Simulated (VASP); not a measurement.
# BaZn (P4/mmm) in VASP: further runs

Runs on BaZn. Level: PBEsol. Tasks: single point, relaxation of shape and atoms at fixed volume.

All numbers are computed with VASP 6.6.1; they aren't measurements. Logs are shortened: lines on timing, memory, paths and dates and some standing lists are left out, and cuts for length are marked.

## (1) The cell of the first run

It takes space group P4/mmm (No. 123, tetragonal). The conventional cell has a = 3.985 Å, b = 3.985 Å, c = 4.019 Å, α = 90.00°, β = 90.00°, γ = 90.00°. Within 4.5 Å of Ba (site symmetry 4/mmm) lie 8 Zn at 3.46 Å and 6 Ba at 3.99 to 4.02 Å. Within 4.5 Å of Zn (site symmetry 4/mmm) lie 8 Ba at 3.46 Å and 6 Zn at 3.99 to 4.02 Å.

## (2) Single point, PBEsol

Input file INCAR:

```
  PREC = Accurate
  ENCUT = 520
  EDIFF = 1E-6
  ISMEAR = 0
  SIGMA = 0.05
  LREAL = F
  LASPH = T
  NELM = 100
  ALGO = Normal
  ISIF = 2
  LWAVE = F
  LCHARG = F
  GGA = PS
  NBANDS = 18
```

Input file KPOINTS:

```
regular mesh
0
Gamma
  8 8 6
```

Input file POSCAR:

```
BaZn
1.0
    3.9850361976      0.0000000000      0.0000000000
    0.0000000000      3.9850361976      0.0000000000
    0.0000000000      0.0000000000      4.0194969442
Ba Zn
1 1
Direct
    0.0000000000      0.0000000000      0.0000000000
    0.5000000000      0.5000000000      0.5000000000
```

Potentials or basis: VASP PAW PBE potentials, release 64 (Ba_sv, Zn).

Launch:

```sh
cat potpaw_PBE.64/Ba_sv/POTCAR potpaw_PBE.64/Zn/POTCAR > POTCAR
mpirun -np 1 vasp_std > vasp.out
```

OUTCAR:

```text
PREC = Accurate
   ENCUT = 520
   EDIFF = 1E-6
   ISMEAR = 0
   LREAL = F
   LASPH = T
   NELM = 100
   ISIF = 2
   GGA = PS

 ion  position               nearest neighbor table
   1  0.000  0.000  0.000-   2 3.46   2 3.46   2 3.46   2 3.46   2 3.46   2 3.46   2 3.46   2 3.46

   2  0.500  0.500  0.500-   1 3.46   1 3.46   1 3.46   1 3.46   1 3.46   1 3.46   1 3.46   1 3.46

  LATTYP: Found a simple tetragonal cell.
 ALAT       =     3.9850361976
 C/A-ratio  =     1.0086475367

  Lattice vectors:

 A1 = (   3.9850361976,   0.0000000000,   0.0000000000)
 A2 = (   0.0000000000,   3.9850361976,   0.0000000000)
 A3 = (   0.0000000000,   0.0000000000,   4.0194969442)

Analysis of symmetry for initial positions (statically):
=====================================================================
 Subroutine PRICEL returns:
 Original cell was already a primitive cell.

 Routine SETGRP: Setting up the symmetry group for a
 simple tetragonal supercell.

 Subroutine GETGRP returns: Found 16 space group operations
 (whereof 16 operations were pure point group operations)
 out of a pool of 16 trial point group operations.

The static configuration has the point symmetry D_4h.

Analysis of symmetry for dynamics (positions and initial velocities):
=====================================================================
 Subroutine PRICEL returns:
 Original cell was already a primitive cell.

 Routine SETGRP: Setting up the symmetry group for a
 simple tetragonal supercell.

 Subroutine GETGRP returns: Found 16 space group operations
 (whereof 16 operations were pure point group operations)
 out of a pool of 16 trial point group operations.

The dynamic configuration has the point symmetry D_4h.

 Subroutine INISYM returns: Found 16 space group operations
 (whereof 16 operations are pure point group operations),
 and found     1 'primitive' translations

----------------------------------------------------------------------------------------

                                     Primitive cell

  volume of cell :      63.8317

  direct lattice vectors                    reciprocal lattice vectors
     3.985036198  0.000000000  0.000000000     0.250938749  0.000000000  0.000000000
     0.000000000  3.985036198  0.000000000     0.000000000  0.250938749  0.000000000
     0.000000000  0.000000000  4.019496944     0.000000000  0.000000000  0.248787352

  length of vectors
     3.985036198  3.985036198  4.019496944     0.250938749  0.250938749  0.248787352

  position of ions in fractional coordinates (direct lattice)
     0.000000000  0.000000000  0.000000000
     0.500000000  0.500000000  0.500000000

  ion indices of the primitive-cell ions
   primitive index   ion index
                 1           1
                 2           2

----------------------------------------------------------------------------------------

 KPOINTS: regular mesh

Automatic generation of k-mesh.
 Grid dimensions read from file:
 generate k-points for:    8    8    6

 Generating k-lattice:

  Cartesian coordinates                     Fractional coordinates (reciprocal lattice)
     0.031367344  0.000000000  0.000000000     0.125000000  0.000000000  0.000000000
     0.000000000  0.031367344  0.000000000     0.000000000  0.125000000  0.000000000
     0.000000000  0.000000000  0.041464559     0.000000000  0.000000000  0.166666667

  Length of vectors
     0.031367344  0.031367344  0.041464559

  Shift w.r.t. Gamma in fractional coordinates (k-lattice)
     0.000000000  0.000000000  0.000000000

 Subroutine IBZKPT returns following result:
 ===========================================

 Found     60 irreducible k-points:

 Following reciprocal coordinates:
            Coordinates               Weight
  0.000000  0.000000  0.000000      1.000000
  0.125000  0.000000  0.000000      4.000000
  0.250000  0.000000  0.000000      4.000000
  0.375000  0.000000  0.000000      4.000000
  0.500000  0.000000  0.000000      2.000000
  0.125000  0.125000  0.000000      4.000000
[... 16 lines left out ...]
  0.375000  0.125000  0.166667     16.000000
  0.500000  0.125000  0.166667      8.000000
 [... further k-points ...]
   k-points           NKPTS =     60   k-points in BZ     NKDIM =     60   number of bands    NBANDS=     18
   number of dos      NEDOS =    301   number of ions     NIONS =      2
   total plane-waves  NPLWV =  27000
   dimension x,y,z NGX =    30 NGY =   30 NGZ =   30
   dimension x,y,z NGXF=    60 NGYF=   60 NGZF=   60
   ions per type =               1   1
   NGX,Y,Z   is equivalent  to a cutoff of  12.52, 12.52, 12.41 a.u.
   NGXF,Y,Z  is equivalent  to a cutoff of  25.03, 25.03, 24.82 a.u.
 SYSTEM =  unknown system
   PREC   = accura    normal or accurate (medium, high low for compatibility)
   ISTART =      0    job   : 0-new  1-cont  2-samecut
   ICHARG =      2    charge: 1-file 2-atom 10-const
   ISPIN  =      1    spin polarized calculation?
   LNONCOLLINEAR =      F non collinear calculations
   LSORBIT =      F    spin-orbit coupling
   LASPH  =      T    aspherical Exc in radial PAW
   ENCUT  =  520.0 eV  38.22 Ry    6.18 a.u.   7.41  7.41  7.47*2*pi/ulx,y,z
   NELM   =    100;   NELMIN=  2; NELMDL= -5     # of ELM steps
   EDIFF  = 0.1E-05   stopping-criterion for ELM
   LREAL  =      F    real-space projection
   EDIFFG = 0.1E-04   stopping-criterion for IOM
   NSW    =      0    number of steps for IOM
   IBRION =     -1    ionic relax: 0-MD 1-quasi-New 2-CG
   NFREE  =      0    steps in history (QN), initial steepest desc. (CG)
   ISIF   =      2    stress and relaxation
   ISYM   =      2    0-nonsym 1-usesym 2-fastsym
   POTIM  = 0.5000    time-step for ionic-motion
   TEBEG  =    0.0;   TEEND  =   0.0 temperature during run
   PSTRESS=    0.0 pullay stress
   NELECT =      22.0000    total number of electrons
   NUPDOWN=      -1.0000    fix difference up-down
   EMIN   =  10.00;   EMAX   =-10.00  energy-range for DOS
   EFERMI =   0.00;   METHOD = LEGACY
   ISMEAR =     0;   SIGMA  =   0.05  broadening in eV -4-tet -1-fermi 0-gaus
   EFERMI_NEDOS =   21; number of points for ismear=-14 and -15
   IALGO  =     38    algorithm
   IMIX   =      4    mixing-type and parameters
     AMIX     =   0.40;   BMIX     =  1.00
     AMIX_MAG =   1.60;   BMIX_MAG =  1.00
  volume/ion in A,a.u.               =      31.92       215.38
  Fermi-wavevector in a.u.,A,eV,Ry     =   1.147811  2.169048 17.925263  1.317470
  Thomas-Fermi vector in A             =   2.284489
   LORBIT       =      0    0 simple, 1 ext, 2 COOP (PROOUT), +10 PAW based schemes
   GGA     = PS    functional components
   LHFCALC =     F    Hartree Fock is set to
   AEXX    =    0.0000 exact exchange contribution
   IVDW    =     0    specifies the selected vdW correction
   LEPSILON=     F    determine dielectric tensor
   LRPA    =     F    only Hartree local field effects (RPA)
 non-spin polarized calculation
 Gauss-broadening in eV      SIGMA  =   0.05
  energy-cutoff  :      520.00
  volume of cell :       63.83
 maximum number of plane-waves:      1747
 NGX is ok and might be reduce to    30
   NGX = 15   NGY = 15   NGZ = 15

 number of electron      22.0000036 magnetization

 Free energy of the ion-electron system (eV)
  ---------------------------------------------------
  ext. energy  EPLUGINS =         0.00000000
  ---------------------------------------------------
  free energy    TOTEN  =        -3.96903954 eV

  energy without entropy =       -3.96606470  energy(sigma->0) =       -3.96755212

 E-fermi :   2.2835     XC(G=0):  -9.2613

 val. band max:        2.2820465056   @ k =   0.2500   0.0000   0.1667
 cond. band min:       2.3061401466   @ k =   0.2500   0.1250   0.0000
 fundamental gap:      0.0240936410
 Fermi energy:         2.2835292010

 k-point     1 :       0.0000    0.0000    0.0000
  band No.  band energies     occupation
      1     -25.8745      2.00000
      2     -10.8163      2.00000
      3     -10.7903      2.00000
      4     -10.7903      2.00000
      5      -4.7586      2.00000
      6      -4.7490      2.00000
[... 10 lines left out ...]
     17       7.4913      0.00000
     18       7.5626      0.00000

 k-point     2 :       0.1250    0.0000    0.0000
  band No.  band energies     occupation
      1     -25.8659      2.00000
      2     -10.9207      2.00000
      3     -10.8057      2.00000
      4     -10.7800      2.00000
      5      -4.7498      2.00000
      6      -4.7378      2.00000
[... 10 lines left out ...]
     17       8.1876      0.00000
     18       8.2519      0.00000

 k-point     3 :       0.2500    0.0000    0.0000
  band No.  band energies     occupation
      1     -25.8449      2.00000
      2     -11.2144      2.00000
      3     -10.7802      2.00000
      4     -10.7548      2.00000
      5      -4.7405      2.00000
      6      -4.7002      2.00000
[... 10 lines left out ...]
     17       9.2260      0.00000
     18       9.2764      0.00000

 k-point     4 :       0.3750    0.0000    0.0000
  band No.  band energies     occupation
      1     -25.8237      2.00000
      2     -11.4835      2.00000
      3     -10.7543      2.00000
      4     -10.7293      2.00000
      5      -4.7322      2.00000
      6      -4.6717      2.00000
[... 10 lines left out ...]
     17       8.7437      0.00000
     18      10.3430      0.00000

 k-point     5 :       0.5000    0.0000    0.0000
  band No.  band energies     occupation
      1     -25.8148      2.00000
      2     -11.5891      2.00000
      3     -10.7435      2.00000
      4     -10.7187      2.00000
      5      -4.7288      2.00000
      6      -4.6705      2.00000
[... 10 lines left out ...]
     17       8.9522      0.00000
     18      10.2946      0.00000

 k-point     6 :       0.1250    0.1250    0.0000
  band No.  band energies     occupation
      1     -25.8573      2.00000
      2     -10.9240      2.00000
      3     -10.8914      2.00000
      4     -10.7951      2.00000
      5      -4.7363      2.00000
      6      -4.7330      2.00000
[... 10 lines left out ...]
     17       7.8437      0.00000
     18       8.9454      0.00000

 k-point     7 :       0.2500    0.1250    0.0000
  band No.  band energies     occupation
      1     -25.8365      2.00000
      2     -11.1977      2.00000
      3     -10.8747      2.00000
      4     -10.7691      2.00000
      5      -4.7296      2.00000
      6      -4.6966      2.00000
[... 10 lines left out ...]
     17       8.3094      0.00000
     18       9.8433      0.00000

 k-point     8 :       0.3750    0.1250    0.0000
  band No.  band energies     occupation
      1     -25.8154      2.00000
      2     -11.4618      2.00000
      3     -10.8439      2.00000
      4     -10.7428      2.00000
      5      -4.7236      2.00000
      6      -4.6833      2.00000
[... 10 lines left out ...]
     17       9.0901      0.00000
     18       9.3733      0.00000
[... 229 lines left out ...]
     17       8.6760      0.00000
     18       9.6811      0.00000

 k-point    20 :       0.5000    0.0000    0.1667
  band No.  band energies     occupation
      1     -25.8021      2.00000
      2     -11.5508      2.00000
      3     -10.9210      2.00000
      4     -10.7002      2.00000
      5      -4.7204      2.00000
      6      -4.6862      2.00000
[... 10 lines left out ...]
     17       9.3186      0.00000
     18       9.4613      0.00000

 k-point    21 :       0.1250    0.1250    0.1667
  band No.  band energies     occupation
      1     -25.8440      2.00000
      2     -11.0001      2.00000
      3     -10.8947      2.00000
      4     -10.8734      2.00000
      5      -4.7302      2.00000
      6      -4.7120      2.00000
[... 10 lines left out ...]
     17       8.5462      0.00000
     18       8.5780      0.00000

 k-point    22 :       0.2500    0.1250    0.1667
  band No.  band energies     occupation
      1     -25.8234      2.00000
      2     -11.1717      2.00000
      3     -10.9573      2.00000
      4     -10.8536      2.00000
      5      -4.7164      2.00000
      6      -4.6933      2.00000
[... 10 lines left out ...]
     17       8.6445      0.00000
     18       9.5316      0.00000

 k-point    23 :       0.3750    0.1250    0.1667
  band No.  band energies     occupation
      1     -25.8026      2.00000
      2     -11.4279      2.00000
      3     -10.9233      2.00000
      4     -10.8236      2.00000
      5      -4.7115      2.00000
      6      -4.7015      2.00000
[... 10 lines left out ...]
     17       8.7277      0.00000
     18      10.1059      0.00000

 k-point    24 :       0.5000    0.1250    0.1667
  band No.  band energies     occupation
      1     -25.7939      2.00000
      2     -11.5292      2.00000
      3     -10.9087      2.00000
      4     -10.8109      2.00000
      5      -4.7095      2.00000
      6      -4.7052      2.00000
[... 10 lines left out ...]
     17       8.9888      0.00000
     18       9.8138      0.00000

 [... further k-points ...]
[... 5 lines left out ...]
  --------------------------------------------------------------------------------------
  -------------------------------------------------------------------------------------
  Total        0.1775368      0.1775368      0.1449313      0.0000000     -0.0000000      0.0000000
  in kB        4.4561809      4.4561809      3.6377814      0.0000000     -0.0000000      0.0000000
  external PRESSURE =       4.1833811 kB  Pullay stress =       0.0000000 kB

 VOLUME and BASIS-vectors are now :
 -----------------------------------------------------------------------------
  energy-cutoff  :      520.00
  volume of cell :       63.83
      direct lattice vectors                 reciprocal lattice vectors
     3.985036198  0.000000000  0.000000000     0.250938749  0.000000000  0.000000000
     0.000000000  3.985036198  0.000000000     0.000000000  0.250938749  0.000000000
     0.000000000  0.000000000  4.019496944     0.000000000  0.000000000  0.248787352

 POSITION                                       TOTAL-FORCE (eV/Angst)
 -----------------------------------------------------------------------------------
      0.00000      0.00000      0.00000         0.000000      0.000000      0.000000
      1.99252      1.99252      2.00975         0.000000      0.000000      0.000000
 -----------------------------------------------------------------------------------
    total drift:                                0.000000      0.000000      0.000000

  FREE ENERGIE OF THE ION-ELECTRON SYSTEM (eV)
  ---------------------------------------------------
  free  energy   TOTEN  =        -3.9690395380 eV

  energy  without entropy=       -3.9660646969  energy(sigma->0) =       -3.96755212
```

Wall time 62 s (1 thread of AMD EPYC 7R43 (Zen 3), shared host); peak memory 0.19 GiB.

What came out:

* Free energy: -3.9690 eV
* Pressure: 0.4 GPa
* Band gap on the k mesh: zero (bands 11 and 12 overlap by 2.26 eV)

Stress tensor (GPa, compression positive):
```
0.45 0.00 0.00
0.00 0.45 0.00
0.00 0.00 0.36
```

Levels at points of the mesh, in eV from the Fermi level:
```csv
k point,band 8,band 9,band 10,band 11,band 12,band 13,band 14,band 15
"(0.00, 0.00, 0.00)",-6.96,-6.96,-5.47,0.46,0.47,3.99,4.10,4.10
"(0.50, 0.00, 0.00)",-6.95,-6.93,-3.19,-1.95,1.09,1.61,1.73,5.49
"(0.50, 0.50, 0.00)",-6.99,-6.89,-3.82,0.90,0.90,1.02,3.30,3.30
"(0.00, 0.00, 0.50)",-6.95,-6.93,-3.23,-1.95,1.07,1.72,1.72,5.54
"(0.50, 0.00, 0.50)",-6.99,-6.89,-3.86,0.87,0.93,1.00,3.37,3.40
"(0.50, 0.50, 0.50)",-6.89,-6.89,-1.77,-1.36,-1.36,-1.36,6.22,6.31
```

Caveat: the PAW data sets were made with another functional, which shifts forces and pressure a little; spin-orbit coupling is left out, which moves the levels of the heavy elements.

## (3) Single point, PBEsol (32.55 Å³/atom)

This run uses another cell than the first one, of 32.55 Å³/atom.

Input file INCAR:

```
ALGO     = Normal         # electronic algorithm
EDIFF    = 1E-7           # SCF threshold, eV
ENCUT    = 520            # plane-wave cutoff, eV
GGA      = PS             # functional
ISIF     = 2              # what is computed and relaxed
ISMEAR   = 0              # smearing method
LASPH    = T              # aspherical terms in the spheres
LCHARG   = F              # write CHGCAR
LREAL    = F              # projectors in reciprocal space
LWAVE    = F              # write WAVECAR
NBANDS   = 18             # bands
NELM     = 100            # most SCF steps
PREC     = Accurate       # precision mode
SIGMA    = 0.05           # smearing width, eV
```

Input file KPOINTS:

```
k-points
0
Gamma
  8 8 6
```

Input file POSCAR:

```
BaZn
1.0
    4.0114279349      0.0000000000      0.0000000000
    0.0000000000      4.0114279349      0.0000000000
    0.0000000000      0.0000000000      4.0461169050
Ba Zn
1 1
Direct
    0.0000000000      0.0000000000      0.0000000000
    0.5000000000      0.5000000000      0.5000000000
```

Potentials or basis: VASP PAW PBE potentials, release 64 (Ba_sv, Zn).

Launch:

```sh
cat potpaw_PBE.64/Ba_sv/POTCAR potpaw_PBE.64/Zn/POTCAR > POTCAR
mpirun -np 1 vasp_std > vasp.out
```

It took 79 s on 1 thread of AMD EPYC 7R43 (Zen 3), shared host; peak memory 0.18 GiB.

It converged, with:

```
Free energy            : -3.9704 eV
Pressure               : -0.1 GPa
Band gap on the k mesh : zero (bands 11 and 12 overlap by 2.18 eV)
```

Stress tensor (GPa, compression positive):
```
-0.05  0.00  0.00
 0.00 -0.05  0.00
 0.00  0.00 -0.15
```

Levels at points of the mesh, in eV from the Fermi level:
```tsv
k point	band 8	band 9	band 10	band 11	band 12	band 13	band 14	band 15
(0.00, 0.00, 0.00)	-6.94	-6.94	-5.42	0.48	0.49	3.93	4.04	4.04
(0.50, 0.00, 0.00)	-6.93	-6.91	-3.21	-1.93	1.10	1.61	1.73	5.41
(0.50, 0.50, 0.00)	-6.97	-6.88	-3.78	0.87	0.87	1.01	3.26	3.26
(0.00, 0.00, 0.50)	-6.93	-6.91	-3.25	-1.92	1.08	1.71	1.71	5.46
(0.50, 0.00, 0.50)	-6.97	-6.87	-3.82	0.83	0.90	0.99	3.33	3.36
(0.50, 0.50, 0.50)	-6.88	-6.87	-1.78	-1.31	-1.31	-1.31	6.08	6.17
```

Caveat: the PAW data sets were made with another functional, which shifts forces and pressure a little; spin-orbit coupling is left out, which moves the levels of the heavy elements.

## (4) Relaxation of shape and atoms at fixed volume, PBEsol (32.55 Å³/atom)

This run uses another cell than the first one, of 32.55 Å³/atom.

Input file INCAR:

```
SYSTEM = BaZn
  PREC = Accurate
  ENCUT = 600
  EDIFF = 1E-6
  ISMEAR = 0
  SIGMA = 0.05
  LREAL = .FALSE.
  LASPH = .TRUE.
  NELM = 100
  ALGO = Normal
  ISIF = 4
  LWAVE = .FALSE.
  LCHARG = .FALSE.
  GGA = PS
  IBRION = 2
  NSW = 60
  EDIFFG = -0.01
```

Input file KPOINTS:

```
Automatic mesh
0
G
  8 8 6
  0 0 0
```

POSCAR is that of step 3.

Launch:

```sh
cat potpaw_PBE.64/Ba_sv/POTCAR potpaw_PBE.64/Zn/POTCAR > POTCAR
mpirun -np 1 vasp_std > vasp.out
```

It took 88 s on 1 thread of AMD EPYC 7R43 (Zen 3), shared host; peak memory 0.19 GiB.

The run converged. Its results:

| Property | Result |
| --- | --- |
| Free energy | -3.9701 eV |
| Energy gained by relaxing | 0.0 meV/atom |
| Ionic steps | 2 |
| Pressure after relaxing | -0.1 GPa |
| Band gap on the k mesh | zero (bands 11 and 12 overlap by 2.18 eV) |

Final structure:
```
CELL_PARAMETERS angstrom
4.01274 0.00000 0.00000
0.00000 4.01274 0.00000
0.00000 0.00000 4.04347
ATOMIC_POSITIONS crystal
Ba 0.00000 0.00000 0.00000
Zn 0.50000 0.50000 0.50000
```

Levels at points of the mesh, in eV from the Fermi level:
```tsv
k point	band 9	band 10	band 11	band 12	band 13	band 14
(0.00, 0.00, 0.00)	-6.94	-5.42	0.49	0.50	3.94	4.03
(0.50, 0.00, 0.00)	-6.91	-3.21	-1.93	1.10	1.62	1.72
(0.50, 0.50, 0.00)	-6.88	-3.78	0.87	0.87	1.01	3.27
(0.00, 0.00, 0.50)	-6.91	-3.25	-1.92	1.08	1.71	1.71
(0.50, 0.00, 0.50)	-6.87	-3.82	0.84	0.90	0.99	3.33
(0.50, 0.50, 0.50)	-6.87	-1.78	-1.31	-1.31	-1.30	6.09
```

Caveat: the PAW data sets were made with another functional, which shifts forces and pressure a little; spin-orbit coupling is left out, which moves the levels of the heavy elements.

[end of part 1 of 2]
